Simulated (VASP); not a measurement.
TiSe:

```
Ti Se
1.0
     3.20359    0.00000    0.00000
     0.00000    3.20359    0.00000
     0.00000    0.00000    3.20359
Ti Se
1 1
Direct
  0.00000 0.00000 0.00000
  0.50000 0.50000 0.50000
```

The cell was built by a generator and needn't be a form met in nature.

```yaml
Program: VASP 6.6.1
Task: relaxation of cell and atoms
Functional: LDA
Potentials_or_basis: VASP PAW LDA potentials, release 64 (Ti_sv, Se)
Cutoff: 600 eV
k_mesh: 8 × 8 × 8
Occupations: gaussian, width 0.05 eV
Spin: no spin polarisation
```

At the start: pressure -8.5 GPa; volume 16.44 Å³/atom.

Question: How do energy, volume and symmetry change on relaxing?

Answer: Over 3 steps the energy falls by 31.8 meV/atom and the volume is 15.33 Å³/atom (-6.8 %); space group Pm-3m (No. 221, to 0.05 Å).

Step by step:
| step | energy change (eV) | largest force (eV/Å) | pressure (GPa) | volume (Å³) |
| --- | --- | --- | --- | --- |
| 1 | 0.0000 | 0.0000 | -8.48 | 32.88 |
| 2 | -0.0161 | 0.0000 | 9.25 | 28.91 |
| 3 | -0.0635 | 0.0000 | -0.08 | 30.65 |

Final structure:
```
Ti Se
1.0
     3.12953    0.00000    0.00000
     0.00000    3.12953    0.00000
     0.00000    0.00000    3.12953
Ti Se
1 1
Direct
  0.00000 0.00000 0.00000
  0.50000 0.50000 0.50000
```

Cost: the LDA cell relaxation behind this (2 atoms in its input) took 27 s of wall time on one MPI rank of AMD EPYC 9R45 (Zen 5). Launch command: `mpirun -np 1 vasp_std > vasp.out`. The host was shared with other jobs.
